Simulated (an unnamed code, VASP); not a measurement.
# Cross-check of Ga6As5P between VASP and the unnamed code

One calculation is typed for both programs; each brings its own data sets. How far apart do they land? The cell is taken from a series of runs on this material, whose earlier steps may have relaxed, scaled, displaced or heated it; both programs get it as it stands.

Calculated with the unnamed code; plane waves, with VASP 6.6.1 beside it; PBEsol.

## Step 1: The starting structure

The cell holds 12 atoms: 6 Ga, 5 As and 1 P. Cell: a = 3.979 Å, b = 3.979 Å, c = 16.830 Å, α = 90.0°, β = 90.0°, γ = 90.0°. It derives from GaAs. The structure's axis is c.

## Step 2: unnamed code: G0W0 gap, PBEsol

The unnamed code runs on its PAW soft_1 files.

Quasiparticle shifts depend on high empty states and on the cores, so they are the hardest test of two PAW sets.

File input.yaml:

```yaml
crystal:
  lattice:
    - [3.9792939425, 0.0, 0.0]
    - [0.0, 3.9792939425, 0.0]
    - [0.0, 0.0, 16.8298138015]
  atoms:
    - { symbol: Ga, position: [0.0, 0.0, 0.0391723872] }
    - { symbol: As, position: [0.5, 0.0, 0.1234835605] }
    - { symbol: Ga, position: [0.5, 0.5, 0.2077061762] }
    - { symbol: As, position: [0.0, 0.5, 0.2920803439] }
    - { symbol: Ga, position: [0.0, 0.0, 0.3764446862] }
    - { symbol: As, position: [0.5, 0.0, 0.460813568] }
    - { symbol: Ga, position: [0.5, 0.5, 0.5451824498] }
    - { symbol: As, position: [0.0, 0.5, 0.6295467921] }
    - { symbol: Ga, position: [0.0, 0.0, 0.7139209597] }
    - { symbol: As, position: [0.5, 0.0, 0.7981435755] }
    - { symbol: Ga, position: [0.5, 0.5, 0.8824547487] }
    - { symbol: P, position: [0.0, 0.5, 0.960813568] }
kpoints:
  mp_grid: { grid: [4, 4, 2] }
hamiltonian:
  xc: pbesol
  pseudopotentials: { kind: paw, paw: { folder: soft_1 }, xc_functional: pbe }
scf:
  occupations: { method: fixed }
gw:
  n_empty_bands: 1111
  ecut_chi: 150.0
  qp_bands: [v4, c4]
  qp_kpoints: band_edges
  screening: { model: contour_deformation }
```

Started as:

```bash
$ dft run input.yaml --threads 2 --pin off --max-ram 73728MiB --backend cuda --events-out ev --progress --plain --runs-dir out --devices 1 --max-vram 13GiB
```

Numbers of over 12 decimals in the logs are rounded to 6 here.

What it wrote:

```text
GPUs: using 1 of 1 available (devices: 1).
Engine: dft, x86_64-unknown-linux-gnu
Pseudopotentials: kind: paw
Pseudopotential: Ga, paw, valence charge 13, recommended cutoff 420 eV (normal), soft_1/Ga.paw
Pseudopotential: As, paw, valence charge 15, recommended cutoff 420 eV (normal), soft_1/As.paw
Pseudopotential: P, paw, valence charge 5, recommended cutoff 420 eV (normal), soft_1/P.paw
Functional definition: PBEsol
  exchange = pbesol_x
  correlation = pbesol_c
device memory: the entry about to start is reckoned to put 3.3 GiB on a device that reports 45.7 GiB free (of which the cap on the GPU budget leaves the run 13.0 GiB)
GPU FFT provider: cuFFT
GPU libraries: cuBLAS 13.8.2, cuFFT 12.4.0, cuSOLVER 12.3.4
Crystal: 12 atoms, lattice volume = 266.496 Å³
Basis set: ecut = 420 eV, 5225 PW (Γ)
Bands: 95, of which v1, the nominal top of the filled ones, is band 79 counted from 1 (78 counted from 0)
Symmetry: 8 space group operations
Space group: P-4m2 (ITA 115), of the structure as read, at distance tolerance 6.4e-5 Å
k-points: 12 of 32
Non-local potential: Ga, projectors of the file, l = 0: 2, l = 1: 2, l = 2: 3, l = 3: 1
Non-local potential: As, projectors of the file, l = 0: 2, l = 1: 2, l = 2: 3, l = 3: 1
Non-local potential: P, projectors of the file, l = 0: 2, l = 1: 2, l = 2: 1
PAW form: soft (Blöchl's): semilocal exchange-correlation on the pseudo side does not see the compensation charge
PAW frozen core: Ga, regenerated for the run's functional, and the local potential with it (the file was generated under x = pbe(κ = 0.804, μ = 0.219515), c = pbe(β = 0.066725))
PAW frozen core: As, regenerated for the run's functional, and the local potential with it (the file was generated under x = pbe(κ = 0.804, μ = 0.219515), c = pbe(β = 0.066725))
PAW frozen core: P, regenerated for the run's functional, and the local potential with it (the file was generated under x = pbe(κ = 0.804, μ = 0.219515), c = pbe(β = 0.066725))
PAW one-centre angular grid: Ga, 590 points (default); XC on 64 Gauss nodes
PAW one-centre angular grid: As, 590 points (default); XC on 64 Gauss nodes
PAW one-centre angular grid: P, 110 points (default); XC on 64 Gauss nodes
Initial density: superposition of atomic densities (chi_scale 0.1, normalization cell, long waves kept (reshape's long-wave potential 0.32 eV rms))
Initial wavefunctions: pseudopotential atomic-orbital guess
GPU buffer pool allocated for 87480 grid points (all kernels)
GPU transforms: local potential and band sums: pruned to the plane-wave sphere, on 27×27×120
Functional: x = pbesol(κ = 0.804, μ = 0.123457), c = pbesol(β = 0.046)
SCF iter   1: F=—  HF=-47268.894378 eV  |F-HF|=—  |Δ(HF+E_count)|=         —  Δρ=4.43e-2  dr2=4.09e0  ethr=3.10e-3  ⟨swp⟩=5.0  Hψ=3603  notcnv=0  defer=151
preconditioner: auto → Resta (q_TF=auto, 2.501 Å⁻¹)  ε∞=3.6  [insulator: Δε(μ)=0.530 eV  Ē_g=14.532 eV  n_scr=84 (ndim 8)  ℏωp=23.6 eV  f_vac=0.000  ε∞_Penn≈3.6]
SCF iter   2: F=—  HF=-47268.285527 eV  |F-HF|=—  |Δ(HF+E_count)|=   6.09e-1  Δρ=2.43e-2  dr2=1.13e0  ethr=2.59e-3  ⟨swp⟩=2.0  Hψ=1370  notcnv=0  defer=143
SCF iter   3: F=—  HF=-47268.083308 eV  |F-HF|=—  |Δ(HF+E_count)|=   2.02e-1  Δρ=7.63e-3  dr2=5.29e-1  ethr=7.13e-4  ⟨swp⟩=2.3  Hψ=1294  notcnv=0  defer=157
SCF iter   4: F=—  HF=-47268.017223 eV  |F-HF|=—  |Δ(HF+E_count)|=   6.61e-2  Δρ=1.86e-3  dr2=1.50e-2  ethr=3.35e-4  ⟨swp⟩=2.3  Hψ=1263  notcnv=0  defer=161
SCF iter   5: F=—  HF=-47268.021360 eV  |F-HF|=—  |Δ(HF+E_count)|=   4.14e-3  Δρ=9.29e-4  dr2=2.87e-3  ethr=9.47e-6  ⟨swp⟩=2.9  Hψ=2188  notcnv=0  defer=168
SCF iter   6: F=—  HF=-47268.021671 eV  |F-HF|=—  |Δ(HF+E_count)|=   3.11e-4  Δρ=4.18e-4  dr2=3.32e-4  ethr=1.82e-6  ⟨swp⟩=2.0  Hψ=1998  notcnv=0  defer=167
SCF iter   7: F=—  HF=-47268.021622 eV  |F-HF|=—  |Δ(HF+E_count)|=   4.83e-5  Δρ=9.81e-5  dr2=2.39e-5  ethr=2.10e-7  ⟨swp⟩=2.0  Hψ=1686  notcnv=0  defer=166
SCF iter   8: F=—  HF=-47268.021668 eV  |F-HF|=—  |Δ(HF+E_count)|=   4.52e-5  Δρ=4.34e-5  dr2=3.45e-6  ethr=1.51e-8  ⟨swp⟩=2.0  Hψ=2003  notcnv=0  defer=144
SCF iter   9: F=—  HF=-47268.021674 eV  |F-HF|=—  |Δ(HF+E_count)|=   6.38e-6  Δρ=1.33e-5  dr2=3.55e-7  ethr=2.18e-9  ⟨swp⟩=2.0  Hψ=1965  notcnv=0  defer=145
SCF iter  10: F=-47268.021674 eV  HF=-47268.021674 eV  |F-HF|=6.05e-9  |Δ(HF+E_count)|=   4.26e-7  Δρ=3.94e-6  dr2=3.75e-8  ethr=6.33e-11  ⟨swp⟩=11.7  Hψ=5323  notcnv=0
SCF 1 converged in 10 iterations: F = -47268.021674 eV  dr2 = 3.75e-8
  greatest PAW one-centre occupation: 0.999 electrons in one spin orbital (limit 2), on the As atom at site 5 (counted from 0), in its partial waves of l = 2
device memory: the entry about to start is reckoned to put 3.9 GiB (of the 4.1 GiB reckoned in all, the device holds 0.1 GiB already) on a device that reports 45.4 GiB free (of which the cap on the GPU budget leaves the run 12.9 GiB)
NSCF: frozen V_eff on 12 k-points
[...]
k-point 2: bands = [... 75 lower, 6.8266, 6.8362, 6.8760, 7.4181, 9.2161, 9.2747, 9.5252, 9.8985, ... 12 higher]
  k-point 11: bands = [... 75 lower, 4.7586, 4.7722, 4.8048, 4.8272, 9.4488, 9.5775, 9.5990, 9.7357, ... 12 higher]
--- G₀W₀: contour deformation, 8 samples at zero and on the imaginary axis and 1 off it, 32 q-points, 1111 empty bands' worth ---
  eigenvalues of the whole cell's RPA ε∞ on this k-mesh (on a slab, of 1 + 4πα/V) = 32.2020, 38.2822, 38.2822; static W/v taken at q = 0 is 0.025102
  bands read: the sum over 1190 bands ends inside a degenerate multiplet in 1 slot, whose members it reads at an even weight; the widest, k=1: bands 1190 to 1191 (counted from 1) at 1/2 each
  gw.qp_kpoints: band_edges: 8 of 12 stored k-points solved, in 1 pass; an edge of the gap read off the rows below is read off those points alone
    valence top: of the k-points left out ik 6 came nearest to being solved in a further pass, in band 78 (counted from 1, as in the quasiparticle table): it holds the edge there only if its correction is more favourable than any solved in that band by at least 1.197 eV; those differ by 0.065 eV
    conduction bottom: of the k-points left out ik 6 came nearest to being solved in a further pass, in band 80 (counted from 1, as in the quasiparticle table): it holds the edge there only if its correction is more favourable than any solved in that band by at least 1.000 eV; those differ by 0.302 eV
    ik  band        ε_KS         Σx   Σc(E_QP)       V_xc       Z   E_QP_lin       E_QP  E_QP is
     0    76      6.7283   -16.1935     1.3847   -14.3037  0.7493     6.2061     6.2231  root
     0    77      7.6759   -16.4614     0.6232   -15.3870  0.7607     7.2144     7.2247  root
     0    78      7.6908   -16.9523     1.0607   -15.4016  0.7579     7.1865     7.2008  root
     0    79      7.6908   -16.9523     1.0607   -15.4016  0.7579     7.1865     7.2008  root
     0    80      8.3097   -11.9981    -3.6866   -15.9989  0.7711     8.6276     8.6239  root
     0    81      8.9715    -7.6482    -3.9536   -11.7051  0.7670     9.0752     9.0749  root
     0    82      9.0055    -6.8281    -3.8830   -10.7356  0.7750     9.0300     9.0300  root
     0    83      9.2244    -7.3357    -3.8959   -11.2867  0.7732     9.2796     9.2794  root
     1    76      7.2837   -16.6066     1.1844   -14.9274  0.7535     6.7737     6.7890  root
     1    77      7.2837   -16.6066     1.1844   -14.9274  0.7535     6.7737     6.7890  root
     1    78      7.4171   -16.5890     1.1218   -14.9783  0.7566     6.9137     6.9282  root
     1    79      7.4171   -16.5890     1.1218   -14.9783  0.7566     6.9137     6.9282  root
     1    80      8.9036    -7.5778    -3.9026   -11.5644  0.7692     8.9878     8.9876  root
     1    81      8.9741    -7.0879    -3.8619   -10.9834  0.7737     9.0077     9.0077  root
     1    82      9.3779    -9.4551    -3.8091   -13.3829  0.7637     9.4971     9.4967  root
     1    83      9.4722    -9.8475    -3.7718   -13.7437  0.7660     9.5972     9.5967  root
     2    76      6.8266   -16.3813     1.3794   -14.4920  0.7509     6.2991     6.3167  root
     2    77      6.8362   -16.0569     1.0009   -14.5865  0.7546     6.3542     6.3666  root
     2    78      6.8760   -16.0379     0.9946   -14.5729  0.7552     6.3929     6.4055  root
     2    79      7.4181   -16.8219     1.1795   -15.1437  0.7556     6.9039     6.9194  root
     2    80      9.2161    -9.7921    -3.8593   -13.8346  0.7661     9.4004     9.3993  root
     2    81      9.2747    -9.8207    -3.8542   -13.8634  0.7681     9.4644     9.4632  root
     2    82      9.5252    -7.7925    -4.0335   -11.9300  0.7684     9.6295     9.6291  root
     2    83      9.8985    -8.2946    -4.1329   -12.5523  0.7629    10.0239    10.0234  root
[...]
11    76      4.7586   -15.4904     2.0281   -12.9311  0.7247     4.2050     4.2274  root
    11    77      4.7722   -15.2482     1.9608   -12.7664  0.7266     4.2301     4.2512  root
    11    78      4.8048   -15.2934     1.9592   -12.8108  0.7267     4.2600     4.2813  root
    11    79      4.8272   -15.3091     1.9349   -12.8478  0.7283     4.2791     4.3007  root
    11    80      9.4488    -7.2832    -3.8505   -11.1633  0.7735     9.4784     9.4784  root
    11    81      9.5775    -7.1428    -3.8572   -11.0137  0.7745     9.5912     9.5912  root
    11    82      9.5990    -7.1946    -3.8517   -11.0591  0.7744     9.6118     9.6118  root
    11    83      9.7357    -7.0535    -3.8978   -10.9557  0.7729     9.7401     9.7401  root
```

Elapsed: 2.2 min, on 1 × NVIDIA H100 80GB HBM3 (shared by up to 6 runs) with 2 threads of AMD EPYC 7R13 (Zen 3), shared host; peak memory 5.1 GiB.

The column dr2 measures how far the density is from self-consistency, as an energy; F and HF (Harris–Foulkes) agree once it is small.

(Continued in part 2 of 2.)

[Lines on the potential files, build, host, timing and source positions are cut from VASP's logs without a mark.]

[Logs are printed without paths, hosts, clocks, repeated set-up lines and the standing remarks that a program may print on its own settings, such as how far it seeks lower states.]

[Hosts, paths, dates, database ids (printed as entryN), source tags and the programs' standing remarks are cut or masked in the printed files.]

[VASP runs that did not converge can be left out without a line of their own.]
